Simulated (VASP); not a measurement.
## LuN in VASP 6.6.1, single-point calculation

INCAR

```
NSW = 0
ISMEAR = -1
NELM = 120
EDIFF = 1E-7
NBANDS = 14
PREC = Accurate
LREAL = .FALSE.
LCHARG = .FALSE.
IBRION = -1
METAGGA = R2SCAN
LASPH = .TRUE.
NELECT = 13.9
ISIF = 2
LWAVE = .FALSE.
SIGMA = 0.02
ENCUT = 520
ALGO = Normal
```

KPOINTS

```
KPOINTS created by Atomic Simulation Environment
0
Gamma
8 8 8
0 0 0
```

POSCAR

```
Lu N
 1.0000000000000000
     0.0217939389000000    2.3689064005999998    2.3689064005999998
     2.3689064005999998    0.0217939389000000    2.3689064005999998
     2.3907003394999999    2.3907003394999999    0.0000000000000000
 Lu  N
   1   1
Cartesian
  0.0000000000000000  0.0000000000000000  0.0000000000000000
  2.3907003394999999  2.3907003394999999  2.3689064005999998
```

The recommended PBE PAW datasets give the neutral cell 14 valence electrons.

Command

```
mpirun -np 1 vasp_std
```

OSZICAR

```
N       E                     dE             d eps       ncg     rms          rms(c)
DAV:   1     0.714902784131E+01    0.71490E+01   -0.61355E+03  3574   0.112E+03
DAV:   2    -0.534545507787E+02   -0.60604E+02   -0.55747E+02  4436   0.420E+02
DAV:   3    -0.564006278768E+02   -0.29461E+01   -0.29106E+01  3808   0.865E+01
DAV:   4    -0.564186801732E+02   -0.18052E-01   -0.18033E-01  3950   0.377E+00
DAV:   5    -0.564188676225E+02   -0.18745E-03   -0.18744E-03  3560   0.291E-01    0.311E+01
DAV:   6    -0.518376641652E+02    0.45812E+01   -0.53496E+00  4288   0.345E+01    0.227E+01
DAV:   7    -0.519552616986E+02   -0.11760E+00   -0.29686E-01  3912   0.552E+00    0.124E+01
DAV:   8    -0.519670841886E+02   -0.11822E-01   -0.36502E-02  3978   0.382E+00    0.121E+00
DAV:   9    -0.519662957491E+02    0.78844E-03   -0.78095E-03  4456   0.641E-01    0.628E-01
DAV:  10    -0.519663213656E+02   -0.25617E-04   -0.18036E-03  4228   0.467E-01    0.444E-02
DAV:  11    -0.519663058343E+02    0.15531E-04   -0.15811E-04  4196   0.128E-01    0.326E-02
DAV:  12    -0.519663089771E+02   -0.31428E-05   -0.18094E-05  4192   0.421E-02    0.302E-03
DAV:  13    -0.519663085721E+02    0.40493E-06   -0.72644E-07  3814   0.768E-03    0.208E-03
DAV:  14    -0.519663082728E+02    0.29931E-06   -0.32089E-08  1968   0.181E-03    0.114E-03
DAV:  15    -0.519663084125E+02   -0.13970E-06   -0.88232E-09  1474   0.304E-03    0.252E-04
DAV:  16    -0.519663084518E+02   -0.39303E-07   -0.31816E-09  1414   0.710E-04
   1 F= -.51966308E+02 E0= -.51965862E+02  d E =-.892497E-03
```

From OUTCAR

```
k-points           NKPTS =     95   k-points in BZ     NKDIM =     95   number of bands    NBANDS=     14

   NELECT =      13.9000    total number of electrons

   dimension x,y,z NGX =    28 NGY =   28 NGZ =   28
   dimension x,y,z NGXF=    56 NGYF=   56 NGZF=   56

  energy-cutoff  :      520.00
  volume of cell :       26.59
      direct lattice vectors                 reciprocal lattice vectors
     0.021793939  2.368906401  2.368906401    -0.213027713  0.213027713  0.211067858
     2.368906401  0.021793939  2.368906401     0.213027713 -0.213027713  0.211067858
     2.390700339  2.390700339  0.000000000     0.209143736  0.209143736 -0.211067858

 k-points in reciprocal lattice and weights: KPOINTS created by Atomic Simulation Env
   0.00000000  0.00000000  0.00000000       0.002
   0.12500000  0.00000000  0.00000000       0.008
   0.25000000  0.00000000  0.00000000       0.008
   0.37500000  0.00000000  0.00000000       0.008
   0.50000000  0.00000000  0.00000000       0.004
   0.12500000  0.12500000  0.00000000       0.004
   0.25000000  0.12500000  0.00000000       0.008
   0.37500000  0.12500000  0.00000000       0.008
   ...

 E-fermi :   3.0973

 k-point     1 :       0.0000    0.0000    0.0000
  band No.  band energies     occupation
      1     -21.7377      2.00000
      2     -21.7367      2.00000
      3     -21.7358      2.00000
      4     -10.8709      2.00000
      5       3.5982      0.00000
      6       3.6390      0.00000
      7       3.6836      0.00000
      8       7.6373      0.00000
      9       7.7278      0.00000
     10       7.9044      0.00000
     11       8.3422      0.00000
     12      10.0670      0.00000
     13      10.0679      0.00000
     14      16.7348      0.00000

 k-point     2 :       0.1250    0.0000    0.0000
  band No.  band energies     occupation
      1     -21.8827      2.00000
      2     -21.7483      2.00000
      3     -21.7479      2.00000
      4     -10.5760      2.00000
      5       2.6064      2.00000
      6       3.0471      1.84950
      7       3.1172      0.53911
      8       7.8608      0.00000
      9       8.0820      0.00000
     10       8.2528      0.00000
     11       9.3831      0.00000
     12      10.9338      0.00000
     13      10.9341      0.00000
     14      17.8978      0.00000

 k-point     3 :       0.2500    0.0000    0.0000
  band No.  band energies     occupation
      1     -22.2153      2.00000
      2     -21.7768      2.00000
      3     -21.7723      2.00000
      4      -9.8502      2.00000
      5       0.7869      2.00000
      6       2.0633      2.00000
      7       2.1535      2.00000
      8       8.2714      0.00000
      9       9.2359      0.00000
     10       9.4013      0.00000
     11      11.2032      0.00000
     12      12.8668      0.00000
     13      12.8748      0.00000
     14      20.0348      0.00000

 k-point     4 :       0.3750    0.0000    0.0000
  band No.  band energies     occupation
      1     -22.5225      2.00000
      2     -21.8050      2.00000
      3     -21.7965      2.00000
      4      -9.0758      2.00000
      5      -0.6836      2.00000
      6       1.3214      2.00000
      7       1.4253      2.00000
      8       9.3755      0.00000
      9      10.7338      0.00000
     10      10.9160      0.00000
     11      12.1707      0.00000
     12      14.9227      0.00000
     13      14.9391      0.00000
     14      19.3156      0.00000

 ...

  Total       -0.8366784     -0.8366784     -0.8260215     -0.3929322      0.0000000      0.0000000
  in kB      -50.4234073    -50.4234073    -49.7811574    -23.6805241      0.0000000      0.0000000
  external PRESSURE =     -50.2093240 kB  Pullay stress =       0.0000000 kB

 POSITION                                       TOTAL-FORCE (eV/Angst)
 -----------------------------------------------------------------------------------
      0.00000      0.00000      0.00000        -0.000000      0.000000      0.000000
      2.39070      2.39070      2.36891         0.000000      0.000000     -0.000000
 -----------------------------------------------------------------------------------
    total drift:                                0.000000      0.000000      0.000000

  FREE ENERGIE OF THE ION-ELECTRON SYSTEM (eV)
  ---------------------------------------------------
  free  energy   TOTEN  =       -51.9663084518 eV

  energy  without entropy=      -51.9654159546  energy(sigma->0) =      -51.96586220
```

It converged. Results: pressure -5.0 GPa.

The cell is charged and sits in a uniform background.

On sound settings r²SCAN gives a gap of 0.58 eV on its mesh and a pressure of -1.7 GPa for the intended cell.

The run took about 4.5 min on one core of a shared host (Intel Xeon Platinum 8488C) and held 0.19 GiB at most.
